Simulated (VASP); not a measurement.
# SrCd2Ge2 (P1) in VASP: notebook, part 2 of 2

VASP 6.6.1. The steps go on from the part before.

## 5. Molecular dynamics, PBE

Input file INCAR:

```
SYSTEM = SrCd2Ge2
PREC = Accurate
ENCUT = 520
EDIFF = 1E-5
ISMEAR = 1
SIGMA = 0.15
LREAL = .False.
LASPH = .True.
NELM = 100
ALGO = Fast
ISIF = 2
LWAVE = .False.
LCHARG = .True.
GGA = PE
NBANDS = 39
IBRION = 0
NSW = 30
POTIM = 1.0
TEBEG = 100.0
TEEND = 100.0
ISYM = 0
NELMIN = 4
RANDOM_SEED = 685474 0 0
MDALGO = 1
ANDERSEN_PROB = 0.0
```

Input file KPOINTS:

```
regular mesh
0
Gamma
  4 3 3
  0 0 0
```

Input file POSCAR:

```
SrCd2Ge2
1.0
    0.0102310000      4.5877580000     -0.0320950000
    4.7212940000      0.0102310000      0.0524350000
    2.2988970000      2.3399230000     -6.0485160000
Sr Ge Cd
1 2 2
Direct
    0.9922320000      0.9825100000      0.0204740000
    0.4203000000      0.3645630000      0.2321320000
    0.6907150000      0.6091770000      0.7690690000
    0.6936750000      0.2892140000      0.4949570000
    0.2773010000      0.7042760000      0.5178170000
```

Potentials or basis: VASP PAW PBE potentials, release 64 (Sr_sv, Ge_d, Cd).

Started as:

```
cat potpaw_PBE.64/Sr_sv/POTCAR potpaw_PBE.64/Ge_d/POTCAR potpaw_PBE.64/Cd/POTCAR > POTCAR
mpirun -np 1 vasp_std > vasp.out
```

OUTCAR:

```text
SYSTEM = SrCd2Ge2
   PREC = Accurate
   ENCUT = 520
   EDIFF = 1E-5
   ISMEAR = 1
   LREAL = .False.
   LASPH = .True.
   NELM = 100
   ISIF = 2
   GGA = PE
   IBRION = 0
   NSW = 30
   POTIM = 1.0
   TEBEG = 100.0
   ISYM = 0
   NELMIN = 4

 ion  position               nearest neighbor table
   1  0.992  0.983  0.020-   2 3.36   3 3.42   3 3.46   2 3.49   2 3.60   4 3.64   5 3.68   2 3.70
                             4 3.75   3 3.80   5 3.81   4 3.82   3 3.86   5 3.90   5 3.91   4 4.13
   2  0.420  0.365  0.232-   4 2.47   3 2.81   5 2.83   5 3.03   4 3.15   1 3.36   1 3.49   1 3.60
                             1 3.70
   3  0.691  0.609  0.769-   5 2.59   4 2.77   2 2.81   5 2.92   4 3.15   1 3.42   1 3.46   1 3.80
                             1 3.86
   4  0.694  0.289  0.495-   2 2.47   5 2.73   3 2.77   3 3.15   2 3.15   5 3.29   5 3.40   1 3.64
                             1 3.75   1 3.82   1 4.13
   5  0.277  0.704  0.518-   3 2.59   4 2.73   2 2.83   3 2.92   2 3.03   4 3.29   4 3.40   1 3.68
                             1 3.81   1 3.90   1 3.91

IMPORTANT INFORMATION: All symmetrisations will be switched off!
NOSYMM: (Re-)initialisation of all symmetry stuff for point group C_1.

----------------------------------------------------------------------------------------

                                     Primitive cell

  volume of cell :     131.2091

  direct lattice vectors                    reciprocal lattice vectors
[... 149 lines left out ...]
  external PRESSURE =       5.5704831 kB  Pullay stress =       0.0000000 kB
[... 124 lines left out ...]
  ENERGY OF THE ELECTRON-ION-THERMOSTAT SYSTEM (eV)
  ---------------------------------------------------
% ion-electron   TOTEN  =       -12.832172  see above
  kinetic energy EKIN   =         0.069098
  kin. lattice  EKIN_LAT=         0.000000  (temperature  133.64 K)
  nose potential ES     =         0.000000
  nose kinetic   EPS    =         0.000000
  ---------------------------------------------------
  total energy   ETOTAL =       -12.763073 eV

[... ionic steps 4 to 27 ...]

--------------------------------------- Ionic step       28  -------------------------------------------

 number of electron      61.9999999 magnetization

------------------------ aborting loop because EDIFF is reached ----------------------------------------
[... 93 lines left out ...]
--------------------------------------- Ionic step       30  -------------------------------------------

 number of electron      62.0000006 magnetization

 Free energy of the ion-electron system (eV)
  ---------------------------------------------------
  ext. energy  EPLUGINS =         0.00000000
  ---------------------------------------------------
  free energy    TOTEN  =       -13.29415477 eV

  energy without entropy =      -13.28986011  energy(sigma->0) =      -13.29272322

 E-fermi :   3.5040     XC(G=0):  -9.7772

 val. band max:        3.5038252399   @ k =   0.5000   0.3333   0.0000
 cond. band min:       3.5128364368   @ k =  -0.2500   0.3333   0.3333
 fundamental gap:      0.0090111969
 Fermi energy:         3.5039792549

 k-point     1 :       0.0000    0.0000    0.0000
  band No.  band energies     occupation
      1     -32.7346      2.00000
      2     -21.0970      2.00000
      3     -21.0521      2.00000
      4     -21.0450      2.00000
      5     -21.0057      2.00000
      6     -21.0023      2.00000
[... 825 lines left out ...]
  ENERGY OF THE ELECTRON-ION-THERMOSTAT SYSTEM (eV)
  ---------------------------------------------------
% ion-electron   TOTEN  =       -13.294155  see above
  kinetic energy EKIN   =         0.531023
  kin. lattice  EKIN_LAT=         0.000000  (temperature 1027.04 K)
  nose potential ES     =         0.000000
  nose kinetic   EPS    =         0.000000
  ---------------------------------------------------
  total energy   ETOTAL =       -12.763132 eV
```

OSZICAR:

```text
N       E                     dE             d eps       ncg     rms          rms(c)
DAV:   1     0.651824490397E+03    0.65182E+03   -0.30162E+04  1853   0.314E+03
DAV:   2     0.801952404526E+02   -0.57163E+03   -0.54989E+03  1482   0.901E+02
DAV:   3    -0.803522031930E+01   -0.88230E+02   -0.86922E+02  1608   0.197E+02
[... 189 lines left out ...]
       N       E                     dE             d eps       ncg     rms          rms(c)
DAV:   1    -0.132941079014E+02   -0.16058E-01   -0.36165E-03  1871   0.797E-01    0.181E-02
RMM:   2    -0.132941487388E+02   -0.40837E-04   -0.44824E-04  1742   0.108E-01    0.479E-03
RMM:   3    -0.132941530408E+02   -0.43020E-05   -0.69371E-05  1372   0.426E-02    0.825E-04
RMM:   4    -0.132941547697E+02   -0.17289E-05   -0.21319E-05  1134   0.219E-02
     30 T=  1027. E= -.12763132E+02 F= -.13294155E+02 E0= -.13292723E+02  EK= 0.53102E+00 SP= 0.00E+00 SK= 0.00E+00
```

Wall time 27 min (1 thread of Intel Xeon Platinum 8259CL at 2.50GHz (Skylake/Cascade Lake), shared host); peak memory 0.42 GiB.

Step by step:
```csv
step,potential energy change (eV),largest force (eV/Å),pressure (GPa),volume (Å³),temperature (K)
1,0.0000,2.3755,0.56,131.21,105
2,-0.0067,2.3506,0.55,131.21,118
3,-0.0148,2.3257,0.51,131.21,134
4,-0.0241,2.3020,0.49,131.21,152
5,-0.0347,2.2719,0.44,131.21,172
6,-0.0465,2.2367,0.40,131.21,195
7,-0.0595,2.1987,0.33,131.21,220
8,-0.0735,2.1585,0.30,131.21,247
9,-0.0885,2.1164,0.22,131.21,276
10,-0.1044,2.0712,0.18,131.21,307
11,-0.1211,2.0243,0.09,131.21,339
12,-0.1385,1.9755,0.04,131.21,373
13,-0.1566,1.9252,-0.05,131.21,408
14,-0.1752,1.8735,-0.10,131.21,444
15,-0.1943,1.8211,-0.20,131.21,481
16,-0.2137,1.7676,-0.26,131.21,518
17,-0.2333,1.7137,-0.35,131.21,556
18,-0.2532,1.6594,-0.42,131.21,595
19,-0.2731,1.6050,-0.51,131.21,633
20,-0.2931,1.5505,-0.59,131.21,672
21,-0.3130,1.4964,-0.68,131.21,710
22,-0.3327,1.4427,-0.74,131.21,748
23,-0.3522,1.3896,-0.85,131.21,786
24,-0.3714,1.3372,-0.91,131.21,823
25,-0.3902,1.2858,-1.00,131.21,860
26,-0.4086,1.2354,-1.06,131.21,895
27,-0.4265,1.1860,-1.16,131.21,930
28,-0.4439,1.1377,-1.22,131.21,964
29,-0.4606,1.0905,-1.32,131.21,996
30,-0.4767,1.0446,-1.36,131.21,1027
```

Caveat: the k mesh is coarse (spacing up to 0.47 Å⁻¹), so the values aren't converged.
